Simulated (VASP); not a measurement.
Set up this calculation in VASP 6.6.1, as the native input.

| Item | Value |
| --- | --- |
| Task | relaxation of cell and atoms |
| Functional | PBE |
| Potentials or basis | VASP PAW PBE potentials, release 64 (Si, P) |
| Cutoff | 520 eV |
| k mesh | 5 × 5 × 5 |
| Occupations | gaussian, width 0.1 eV |
| Spin | no spin polarisation |
| Further INCAR settings | ALGO = Normal; EDIFF = 1e-07; IBRION = 2; POTIM = 0.3; EDIFFG = -0.005; NSW = 60; ISIF = 3 |

The structure of SiP2 lies in POSCAR:

```
SiP2                                    
1.0
    5.7404579179     -0.0000000000      0.0000000000
    0.0000000000      5.7404579179      0.0000000000
   -0.0000000000     -0.0000000000      5.7404579179
  Si              P             
     4     8
Direct
     1.0000000000000000    1.0000000000000000    1.0000000000000000
     0.5000000000000000    0.5000000000000000    1.0000000000000000
     0.5000000000000000    1.0000000000000000    0.5000000000000000
     1.0000000000000000    0.5000000000000000    0.5000000000000000
     0.6088405510411554    0.8911594489588446    0.1088405510411554
     0.3911594489588446    0.1088405510411554    0.8911594489588446
     0.8911594489588446    0.1088405510411554    0.6088405510411554
     0.1088405510411554    0.8911594489588446    0.3911594489588446
     0.1088405510411554    0.6088405510411554    0.8911594489588446
     0.8911594489588446    0.3911594489588446    0.1088405510411554
     0.6088405510411554    0.6088405510411554    0.6088405510411554
     0.3911594489588446    0.3911594489588446    0.3911594489588446
```

The cell was built by a generator and needn't be a form met in nature.

These files were run (other wordings do the same):

INCAR

```
SYSTEM = SiP2
PREC = Accurate ; ENCUT = 520
EDIFF = 1E-7 ; ISMEAR = 0
SIGMA = 0.1 ; LREAL = .FALSE.
LASPH = .TRUE. ; NELM = 120
ALGO = Normal ; ISIF = 3
LWAVE = .FALSE. ; LCHARG = .FALSE.
GGA = PE ; IBRION = 2
NSW = 60 ; EDIFFG = -0.005
POTIM = 0.3 ; KPAR = 8
```

KPOINTS

```
Automatic mesh
0
G
  5 5 5
  0 0 0
```

Potentials or basis: VASP PAW PBE potentials, release 64 (Si, P).

Launch:

```bash
$ cat potpaw_PBE.64/Si/POTCAR potpaw_PBE.64/P/POTCAR > POTCAR
$ mpirun -np 8 vasp_std > vasp.out
```

It gave:

```yaml
Pressure_after_relaxing: 0.0 GPa
Band_gap_on_the_k_mesh: none (metal or under the smearing width)
```

Caveat: the relaxation stopped at its first step, so nothing moved.

It took 26 s on 8 MPI ranks on AMD EPYC 7R13 Processor (Zen 3) (shared host), peak memory 0.32 GiB a rank.
